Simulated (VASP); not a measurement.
Output of a VASP run:

OUTCAR:
```
 ion  position               nearest neighbor table
   1  0.667  0.333  0.423-   3 2.58   3 2.58   3 2.58
   2  0.333  0.667  0.577-   3 2.58   3 2.58   3 2.58
   3  0.000  0.000  0.500-   1 2.58   2 2.58   1 2.58   2 2.58   1 2.58   2 2.58
  LATTYP: Found a hexagonal cell.
 ALAT       =     3.6801792113
 C/A-ratio  =     5.1438198530
 Subroutine PRICEL returns:
 Original cell was already a primitive cell.
 Subroutine GETGRP returns: Found 12 space group operations
The static configuration has the point symmetry D_3d.
The dynamic configuration has the point symmetry D_3d.
 Subroutine INISYM returns: Found 12 space group operations
 Subroutine IBZKPT returns following result:
 Found     19 irreducible k-points:

 Following reciprocal coordinates:
            Coordinates               Weight
  0.000000  0.000000  0.000000      1.000000
  0.083333 -0.000000  0.000000      6.000000
  0.166667 -0.000000  0.000000      6.000000
  0.250000 -0.000000  0.000000      6.000000
  0.333333 -0.000000  0.000000      6.000000
  0.416667  0.000000  0.000000      6.000000
  0.500000 -0.000000  0.000000      3.000000
  0.083333  0.083333  0.000000      6.000000
  0.166667  0.083333  0.000000     12.000000
  0.250000  0.083333  0.000000     12.000000
  0.333333  0.083333  0.000000     12.000000
  0.416667  0.083333  0.000000     12.000000
  0.166667  0.166667  0.000000      6.000000
  0.250000  0.166667  0.000000     12.000000
  0.333333  0.166667  0.000000     12.000000
  0.416667  0.166667  0.000000      6.000000
  0.250000  0.250000  0.000000      6.000000
  0.333333  0.250000  0.000000     12.000000
  0.333333  0.333333  0.000000      2.000000
   k-points           NKPTS =     19   k-points in BZ     NKDIM =     19   number of bands    NBANDS=     16
   number of dos      NEDOS =    301   number of ions     NIONS =      3
   total plane-waves  NPLWV =  31104
   dimension x,y,z NGX =    18 NGY =   18 NGZ =   96
   dimension x,y,z NGXF=    36 NGYF=   36 NGZF=  192
   ions per type =               2   1
   PREC   = normal    normal or accurate (medium, high low for compatibility)
   ISTART =      1    job   : 0-new  1-cont  2-samecut
   ICHARG =      0    charge: 1-file 2-atom 10-const
   ISPIN  =      1    spin polarized calculation?
   LNONCOLLINEAR =      F non collinear calculations
   LSORBIT =      F    spin-orbit coupling
   INIWAV =      1    electr: 0-lowe 1-rand  2-diag
   ENCUT  =  400.0 eV  29.40 Ry    5.42 a.u.   6.00  6.00 30.87*2*pi/ulx,y,z
   NELM   =    100;   NELMIN=  4; NELMDL=  0     # of ELM steps
   EDIFF  = 0.1E-05   stopping-criterion for ELM
   LREAL  =      F    real-space projection
   NLSPLINE    = F    spline interpolate recip. space projectors
   LMAXMIX     =    4 max onsite mixed and CHGCAR
   VOSKOWN=      0    Vosko Wilk Nusair interpolation
   EDIFFG = 0.1E-04   stopping-criterion for IOM
   NSW    =      0    number of steps for IOM
   NBLOCK =      1;   KBLOCK =      1    inner block; outer block
   IBRION =     -1    ionic relax: 0-MD 1-quasi-New 2-CG
   NFREE  =      0    steps in history (QN), initial steepest desc. (CG)
   ISIF   =      2    stress and relaxation
   ISYM   =      2    0-nonsym 1-usesym 2-fastsym
   TEIN   =    0.0    initial temperature
   TEBEG  =    0.0;   TEEND  =   0.0 temperature during run
   SMASS  =  -3.00    Nose mass-parameter (am)
   PSTRESS=    0.0 pullay stress
   NELECT =      24.0000    total number of electrons
   EFERMI =   0.00;   METHOD = LEGACY
   ISMEAR =     0;   SIGMA  =   0.05  broadening in eV -4-tet -1-fermi 0-gaus
   IALGO  =     38    algorithm
   LDIAG  =      T    sub-space diagonalisation (order eigenvalues)
   IMIX   =      4    mixing-type and parameters
     AMIX     =   0.40;   BMIX     =  1.00
     AMIX_MAG =   1.60;   BMIX_MAG =  1.00
     AMIN     =   0.10
   GGA     = BO    functional components
   VOSKOWN =     0    Vosko Wilk Nusair interpolation
   LHFCALC =     F    Hartree Fock is set to
...
```

### OSZICAR
```
       N       E                     dE             d eps       ncg     rms          rms(c)
DAV:   1    -0.155680802001E+02   -0.15568E+02   -0.75103E-06   864   0.194E-02    0.249E-04
DAV:   2    -0.155680808163E+02   -0.61623E-06   -0.25876E-06   536   0.138E-02    0.160E-04
DAV:   3    -0.155680804945E+02    0.32185E-06   -0.17325E-06   544   0.109E-02    0.114E-04
DAV:   4    -0.155680812985E+02   -0.80403E-06   -0.12921E-06   488   0.992E-03
   1 F= -.15568081E+02 E0= -.15568081E+02  d E =-.415240E-16
```

OUTCAR:
```
------------------------ aborting loop because EDIFF is reached ----------------------------------------
  FORCE on cell =-STRESS in cart. coord.  units (eV):
  Direction    XX          YY          ZZ          XY          YZ          ZX
  --------------------------------------------------------------------------------------
  Total       -0.1070010     -0.1070010     -0.1200138     -0.0000000      0.0000000      0.0000000
  in kB       -0.7721031     -0.7721031     -0.8660009     -0.0000000      0.0000000      0.0000000
  external PRESSURE =      -0.8034023 kB  Pullay stress =       0.0000000 kB
  volume of cell :      222.04
      direct lattice vectors                 reciprocal lattice vectors
     3.680179211  0.000000000  0.000000000     0.271725898  0.156881019  0.000000000
    -1.840089606  3.187128710  0.000000000     0.000000000  0.313762038  0.000000000
     0.000000000  0.000000000 18.930178890     0.000000000  0.000000000  0.052825703
 POSITION                                       TOTAL-FORCE (eV/Angst)
 -----------------------------------------------------------------------------------
      1.84009      1.06238      8.00854         0.000000      0.000000      0.020160
     -0.00000      2.12475     10.92163        -0.000000      0.000000     -0.020160
      0.00000      0.00000      9.46509         0.000000      0.000000      0.000000
 -----------------------------------------------------------------------------------
    total drift:                               -0.000000      0.000000      0.000000
  FREE ENERGIE OF THE ION-ELECTRON SYSTEM (eV)
  ---------------------------------------------------
  free  energy   TOTEN  =       -15.5680812985 eV

  energy  without entropy=      -15.5680812985  energy(sigma->0) =      -15.56808130

 total charge

# of ion       s       p       d       tot
------------------------------------------
    1        1.351   2.418   0.000   3.768
    2        1.351   2.418   0.000   3.768
    3        2.170   6.017   1.429   9.616
--------------------------------------------------
tot          4.872  10.852   1.429  17.153
```
(Selected blocks of OUTCAR.)

**POSCAR**
```
ZrS2 monolayer
1
    3.6801792113     0.0000000000     0.0000000000
   -1.8400896056     3.1871287100     0.0000000000
    0.0000000000     0.0000000000    18.9301788896
S Zr
2 1
Direct
  0.6666670000   0.3333330000   0.4230570000
  0.3333330000   0.6666670000   0.5769430000
  0.0000000000   0.0000000000   0.5000000000
```

Question: Reconstruct the remaining input files.

Answer: Several could match; the one computed here: the input of the run itself, optB88-vdW, plane waves, VASP's PBE PAW potentials (set 64).

**KPOINTS**
```
K-points
0
G
  12 12 1
```

**INCAR**
```
SYSTEM  =  ZrS2 monolayer
PREC  =  Normal; ENCUT  =  400; LREAL  =  .False.
LASPH  =  .True.
EDIFF  =  1E-6; NELM  =  100; NELMIN  =  4
ALGO  =  Normal; LMAXMIX  =  4
ISMEAR  =  0; SIGMA  =  0.05
GGA  =  BO; LUSE_VDW  =  .True.; AGGAC  =  0.0
PARAM1  =  0.1833333333; PARAM2  =  0.22
LWAVE  =  .False.; LCHARG  =  .False.; LORBIT  =  11
LVHAR  =  .True.
```

POTCAR, in this order: S Zr_sv (PBE.64 set). Program: vasp_std. Read from the step before: WAVECAR.

The cell is a sheet with vacuum, built from ZrS2 (1T layered).
